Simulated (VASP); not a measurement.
Level of theory: PBE GGA, VASP's PBE PAW potentials (set 64) (plane waves; VASP 6.6.1).

VASP input:

File KPOINTS:
```
Automatic mesh
0
Gamma
8 8 8
0 0 0
```

### POSCAR
```
CeO2
1
   -0.0000000000     2.7303747505     2.7303747505
    2.7303747505    -0.0000000000     2.7303747505
    2.7303747505     2.7303747505    -0.0000000000
Ce O
1 2
Direct
  0.0000000000   0.0000000000   0.0000000000
  0.2500000000   0.2500000000   0.2500000000
  0.7500000000   0.7500000000   0.7500000000
```

### INCAR
```
ALGO  =  Fast
EDIFF  =  1E-5
EDIFFG  =  -0.03
ENCUT  =  400
GGA  =  PE
IBRION  =  2
ISIF  =  2
ISMEAR  =  0
LASPH  =  T
LCHARG  =  F
LMAXMIX  =  6
LREAL  =  F
LWAVE  =  F
NELM  =  100
NELMIN  =  4
NSW  =  20
PREC  =  Normal
SIGMA  =  0.05
SYSTEM  =  CeO2
```

POTCAR, in this order: Ce O (PBE.64 set). Program: vasp_std.

What VASP printed:

File OSZICAR:
```
...
RMM:  12    -0.252983729780E+02   -0.10136E-01   -0.24699E-01  1211   0.385E+00    0.545E-01
RMM:  13    -0.253548241982E+02   -0.56451E-01   -0.30605E-01  1316   0.368E+00    0.217E+00
RMM:  14    -0.253598507025E+02   -0.50265E-02   -0.61407E-02  1425   0.122E+00    0.207E+00
RMM:  15    -0.253101064285E+02    0.49744E-01   -0.17000E-01  1334   0.424E+00    0.508E-01
RMM:  16    -0.253105434011E+02   -0.43697E-03   -0.20409E-02  1366   0.962E-01    0.460E-01
RMM:  17    -0.253103738522E+02    0.16955E-03   -0.70914E-03  1442   0.648E-01    0.569E-01
RMM:  18    -0.253110946461E+02   -0.72079E-03   -0.97967E-03  1409   0.490E-01    0.647E-01
RMM:  19    -0.253116432592E+02   -0.54861E-03   -0.70880E-04  1353   0.432E-01    0.665E-01
RMM:  20    -0.253123552340E+02   -0.71197E-03   -0.58505E-03  1348   0.322E-01    0.682E-01
RMM:  21    -0.253123285181E+02    0.26716E-04    0.25013E-04  1275   0.280E-01    0.693E-01
RMM:  22    -0.253129594580E+02   -0.63094E-03   -0.48716E-03  1233   0.241E-01    0.694E-01
RMM:  23    -0.253129962970E+02   -0.36839E-04    0.60939E-04  1178   0.239E-01    0.661E-01
RMM:  24    -0.253135201313E+02   -0.52383E-03   -0.45812E-03  1109   0.211E-01    0.663E-01
RMM:  25    -0.253134987584E+02    0.21373E-04    0.62493E-04  1061   0.201E-01    0.666E-01
RMM:  26    -0.253139132650E+02   -0.41451E-03   -0.38411E-03  1048   0.185E-01    0.677E-01
RMM:  27    -0.253139692218E+02   -0.55957E-04    0.64307E-04  1214   0.205E-01    0.703E-01
RMM:  28    -0.253144259382E+02   -0.45672E-03   -0.32878E-03  1176   0.191E-01    0.761E-01
RMM:  29    -0.253146076529E+02   -0.18171E-03    0.33252E-04  1238   0.193E-01    0.822E-01
RMM:  30    -0.253149594082E+02   -0.35176E-03   -0.27315E-03  1043   0.164E-01    0.846E-01
RMM:  31    -0.253148966343E+02    0.62774E-04    0.25223E-04   970   0.157E-01    0.862E-01
RMM:  32    -0.253151727912E+02   -0.27616E-03   -0.22578E-03   952   0.141E-01    0.865E-01
RMM:  33    -0.253150786507E+02    0.94141E-04    0.24790E-04   933   0.147E-01    0.866E-01
RMM:  34    -0.253153034688E+02   -0.22482E-03   -0.19546E-03   887   0.125E-01    0.865E-01
RMM:  35    -0.253149383491E+02    0.36512E-03   -0.39283E-06  1151   0.183E-01    0.810E-01
RMM:  36    -0.253147014375E+02    0.23691E-03   -0.18620E-03  1277   0.206E-01    0.770E-01
RMM:  37    -0.253144925134E+02    0.20892E-03   -0.15131E-04  1005   0.174E-01    0.767E-01
RMM:  38    -0.253144551669E+02    0.37347E-04   -0.16087E-03   977   0.157E-01    0.753E-01
RMM:  39    -0.253144794333E+02   -0.24266E-04   -0.17086E-04   796   0.121E-01    0.754E-01
RMM:  40    -0.253146005199E+02   -0.12109E-03   -0.15274E-03   774   0.116E-01    0.760E-01
RMM:  41    -0.253145837397E+02    0.16780E-04   -0.21463E-04   896   0.119E-01    0.735E-01
RMM:  42    -0.253148281688E+02   -0.24443E-03   -0.14579E-03   788   0.123E-01    0.751E-01
RMM:  43    -0.253149493915E+02   -0.12122E-03   -0.31204E-04   784   0.111E-01    0.754E-01
RMM:  44    -0.253151051719E+02   -0.15578E-03   -0.14683E-03   728   0.109E-01    0.759E-01
RMM:  45    -0.253149581157E+02    0.14706E-03   -0.39427E-04   991   0.170E-01    0.760E-01
RMM:  46    -0.253150087647E+02   -0.50649E-04   -0.21255E-03  1306   0.197E-01    0.730E-01
RMM:  47    -0.253150774614E+02   -0.68697E-04   -0.41956E-04   979   0.144E-01    0.720E-01
RMM:  48    -0.253152245269E+02   -0.14707E-03   -0.17167E-03  1119   0.143E-01    0.676E-01
RMM:  49    -0.253153019066E+02   -0.77380E-04   -0.59890E-04   963   0.139E-01    0.641E-01
RMM:  50    -0.253154570641E+02   -0.15516E-03   -0.16253E-03   916   0.131E-01    0.567E-01
RMM:  51    -0.253156068029E+02   -0.14974E-03   -0.80107E-04  1124   0.173E-01    0.459E-01
RMM:  52    -0.253158621173E+02   -0.25531E-03   -0.16401E-03   701   0.137E-01    0.386E-01
RMM:  53    -0.253159933285E+02   -0.13121E-03   -0.79987E-04   695   0.117E-01    0.360E-01
RMM:  54    -0.253161891815E+02   -0.19585E-03   -0.16169E-03   616   0.102E-01    0.335E-01
RMM:  55    -0.253163020776E+02   -0.11290E-03   -0.93033E-04   603   0.921E-02    0.333E-01
RMM:  56    -0.253165785695E+02   -0.27649E-03   -0.25456E-03  1099   0.174E-01    0.234E-01
RMM:  57    -0.253166221855E+02   -0.43616E-04    0.12177E-04   704   0.139E-01    0.208E-01
RMM:  58    -0.253169105804E+02   -0.28839E-03   -0.23353E-03   712   0.119E-01    0.178E-01
RMM:  59    -0.253170483563E+02   -0.13778E-03   -0.10311E-03   688   0.136E-01    0.114E-01
RMM:  60    -0.253172504724E+02   -0.20212E-03   -0.19291E-03   605   0.114E-01    0.101E-01
RMM:  61    -0.253174035927E+02   -0.15312E-03   -0.13991E-03   658   0.125E-01    0.637E-02
RMM:  62    -0.253176028121E+02   -0.19922E-03   -0.19336E-03   667   0.123E-01    0.425E-02
RMM:  63    -0.253177715253E+02   -0.16871E-03   -0.16173E-03   610   0.107E-01    0.335E-02
RMM:  64    -0.253179761925E+02   -0.20467E-03   -0.19988E-03   636   0.112E-01    0.222E-02
RMM:  65    -0.253181660454E+02   -0.18985E-03   -0.18244E-03   597   0.887E-02    0.110E-02
RMM:  66    -0.253183807350E+02   -0.21469E-03   -0.20707E-03   584   0.809E-02    0.150E-02
RMM:  67    -0.253185888405E+02   -0.20811E-03   -0.19994E-03   547   0.701E-02    0.170E-02
RMM:  68    -0.253188187255E+02   -0.22989E-03   -0.22164E-03   525   0.675E-02    0.213E-02
RMM:  69    -0.253190449579E+02   -0.22623E-03   -0.21756E-03   499   0.648E-02    0.239E-02
RMM:  70    -0.253192921158E+02   -0.24716E-03   -0.23830E-03   472   0.632E-02    0.293E-02
RMM:  71    -0.253195362808E+02   -0.24416E-03   -0.23506E-03   466   0.618E-02    0.294E-02
RMM:  72    -0.253198025821E+02   -0.26630E-03   -0.25713E-03   486   0.625E-02    0.303E-02
RMM:  73    -0.253200661928E+02   -0.26361E-03   -0.25375E-03   419   0.607E-02    0.328E-02
RMM:  74    -0.253203541950E+02   -0.28800E-03   -0.27764E-03   391   0.607E-02    0.394E-02
RMM:  75    -0.253206386047E+02   -0.28441E-03   -0.27392E-03   401   0.602E-02    0.422E-02
RMM:  76    -0.253209491966E+02   -0.31059E-03   -0.29952E-03   389   0.607E-02    0.485E-02
RMM:  77    -0.253212567114E+02   -0.30751E-03   -0.29612E-03   338   0.594E-02    0.521E-02
RMM:  78    -0.253215915973E+02   -0.33489E-03   -0.32313E-03   324   0.600E-02    0.578E-02
RMM:  79    -0.253219247399E+02   -0.33314E-03   -0.32082E-03   314   0.595E-02    0.625E-02
RMM:  80    -0.253222865412E+02   -0.36180E-03   -0.34915E-03   308   0.601E-02    0.680E-02
RMM:  81    -0.253226486068E+02   -0.36207E-03   -0.34861E-03   325   0.599E-02    0.728E-02
RMM:  82    -0.253230406514E+02   -0.39204E-03   -0.37832E-03   307   0.604E-02    0.788E-02
RMM:  83    -0.253234353381E+02   -0.39469E-03   -0.38029E-03   285   0.600E-02    0.845E-02
RMM:  84    -0.253238616827E+02   -0.42634E-03   -0.41150E-03   282   0.605E-02    0.907E-02
RMM:  85    -0.253242942844E+02   -0.43260E-03   -0.41694E-03   278   0.604E-02    0.969E-02
RMM:  86    -0.253247605040E+02   -0.46622E-03   -0.45006E-03   273   0.608E-02    0.103E-01
RMM:  87    -0.253252376485E+02   -0.47714E-03   -0.46002E-03   265   0.610E-02    0.110E-01
RMM:  88    -0.253257510513E+02   -0.51340E-03   -0.49564E-03   266   0.613E-02    0.117E-01
RMM:  89    -0.253262814528E+02   -0.53040E-03   -0.51158E-03   251   0.617E-02    0.124E-01
RMM:  90    -0.253268521018E+02   -0.57065E-03   -0.55105E-03   255   0.619E-02    0.132E-01
RMM:  91    -0.253274496460E+02   -0.59754E-03   -0.57516E-03   454   0.653E-02    0.140E-01
RMM:  92    -0.253280914838E+02   -0.64184E-03   -0.61967E-03   390   0.639E-02    0.151E-01
RMM:  93    -0.253287694432E+02   -0.67796E-03   -0.65441E-03   313   0.639E-02    0.158E-01
RMM:  94    -0.253295005628E+02   -0.73112E-03   -0.70630E-03   243   0.635E-02    0.167E-01
RMM:  95    -0.253302832016E+02   -0.78264E-03   -0.75578E-03   233   0.641E-02    0.177E-01
RMM:  96    -0.253311309029E+02   -0.84770E-03   -0.81843E-03   323   0.649E-02    0.188E-01
RMM:  97    -0.253320501366E+02   -0.91923E-03   -0.88789E-03   297   0.658E-02    0.198E-01
RMM:  98    -0.253330493685E+02   -0.99923E-03   -0.96534E-03   235   0.657E-02    0.210E-01
RMM:  99    -0.253341488851E+02   -0.10995E-02   -0.10618E-02   238   0.667E-02    0.223E-01
RMM: 100    -0.253353502055E+02   -0.12013E-02   -0.11600E-02   242   0.672E-02
   1 F= -.25335350E+02 E0= -.25329439E+02  d E =-.253354E+02
```

### OUTCAR
```
------------------------ aborting loop EDIFF was not reached (unconverged)  ----------------------------
  FORCE on cell =-STRESS in cart. coord.  units (eV):
  Direction    XX          YY          ZZ          XY          YZ          ZX
  --------------------------------------------------------------------------------------
  Total        0.5512753      0.5512753      0.5512753      0.0000000      0.0000000     -0.0000000
  in kB       21.6961318     21.6961318     21.6961318      0.0000000      0.0000000     -0.0000000
  external PRESSURE =      21.6961318 kB  Pullay stress =       0.0000000 kB
  volume of cell :       40.71
      direct lattice vectors                 reciprocal lattice vectors
     0.000000000  2.730374750  2.730374750    -0.183125045  0.183125045  0.183125045
     2.730374750  0.000000000  2.730374750     0.183125045 -0.183125045  0.183125045
     2.730374750  2.730374750  0.000000000     0.183125045  0.183125045 -0.183125045
 POSITION                                       TOTAL-FORCE (eV/Angst)
 -----------------------------------------------------------------------------------
      0.00000      0.00000      0.00000        -0.000000     -0.000000     -0.000000
      1.36519      1.36519      1.36519         0.000000      0.000000      0.000000
      4.09556      4.09556      4.09556        -0.000000     -0.000000      0.000000
 -----------------------------------------------------------------------------------
    total drift:                                0.000000     -0.000000      0.000000
  FREE ENERGIE OF THE ION-ELECTRON SYSTEM (eV)
  ---------------------------------------------------
  free  energy   TOTEN  =       -25.3353502055 eV

  energy  without entropy=      -25.3235270517  energy(sigma->0) =      -25.32943863

 reached required accuracy - stopping structural energy minimisation
```
(Selected blocks of OUTCAR.)

### stdout
```
...
RMM:  85    -0.253242942844E+02   -0.43260E-03   -0.41694E-03   278   0.604E-02    0.969E-02
RMM:  86    -0.253247605040E+02   -0.46622E-03   -0.45006E-03   273   0.608E-02    0.103E-01
RMM:  87    -0.253252376485E+02   -0.47714E-03   -0.46002E-03   265   0.610E-02    0.110E-01
RMM:  88    -0.253257510513E+02   -0.51340E-03   -0.49564E-03   266   0.613E-02    0.117E-01
RMM:  89    -0.253262814528E+02   -0.53040E-03   -0.51158E-03   251   0.617E-02    0.124E-01
RMM:  90    -0.253268521018E+02   -0.57065E-03   -0.55105E-03   255   0.619E-02    0.132E-01
RMM:  91    -0.253274496460E+02   -0.59754E-03   -0.57516E-03   454   0.653E-02    0.140E-01
RMM:  92    -0.253280914838E+02   -0.64184E-03   -0.61967E-03   390   0.639E-02    0.151E-01
RMM:  93    -0.253287694432E+02   -0.67796E-03   -0.65441E-03   313   0.639E-02    0.158E-01
RMM:  94    -0.253295005628E+02   -0.73112E-03   -0.70630E-03   243   0.635E-02    0.167E-01
RMM:  95    -0.253302832016E+02   -0.78264E-03   -0.75578E-03   233   0.641E-02    0.177E-01
RMM:  96    -0.253311309029E+02   -0.84770E-03   -0.81843E-03   323   0.649E-02    0.188E-01
RMM:  97    -0.253320501366E+02   -0.91923E-03   -0.88789E-03   297   0.658E-02    0.198E-01
RMM:  98    -0.253330493685E+02   -0.99923E-03   -0.96534E-03   235   0.657E-02    0.210E-01
RMM:  99    -0.253341488851E+02   -0.10995E-02   -0.10618E-02   238   0.667E-02    0.223E-01
RMM: 100    -0.253353502055E+02   -0.12013E-02   -0.11600E-02   242   0.672E-02

 -----------------------------------------------------------------------------
|                                                                             |
|           W    W    AA    RRRRR   N    N  II  N    N   GGGG   !!!           |
|           W    W   A  A   R    R  NN   N  II  NN   N  G    G  !!!           |
|           W    W  A    A  R    R  N N  N  II  N N  N  G       !!!           |
|           W WW W  AAAAAA  RRRRR   N  N N  II  N  N N  G  GGG   !            |
|           WW  WW  A    A  R   R   N   NN  II  N   NN  G    G                |
|           W    W  A    A  R    R  N    N  II  N    N   GGGG   !!!           |
|                                                                             |
|     The electronic self-consistency was not achieved in the given           |
|     number of steps (NELM). The forces and other quantities evaluated       |
|     might not be reliable so examine the results carefully. If you find     |
|     spurious results, we suggest increasing NELM, if you were close to      |
|     convergence or switching to a different ALGO or adjusting the           |
|     density mixing parameters otherwise.                                    |
|                                                                             |
 -----------------------------------------------------------------------------

   1 F= -.25335350E+02 E0= -.25329439E+02  d E =-.253354E+02
 curvature:   0.00 expect dE= 0.000E+00 dE for cont linesearch  0.000E+00
 trial: gam= 0.00000 g(F)=  0.506E-45 g(S)=  0.000E+00 ort = 0.000E+00 (trialstep = 0.100E+01)
 search vector abs. value=  0.100E-09
 reached required accuracy - stopping structural energy minimisation
```

Convergence was not reached.

The electronic loop stopped at its limit of 100 steps with the energy still falling, so the printed energy and stress are not results for CeO2. The forces vanish by symmetry, so the line "reached required accuracy" says nothing about the electronic state. The cell was held fixed.

The structure comes from a computed database's CeO2 entry (Fm-3m); how it stands against other phases isn't given here. It was relaxed first. The run is not spin-polarised, so no magnetic state was tried.
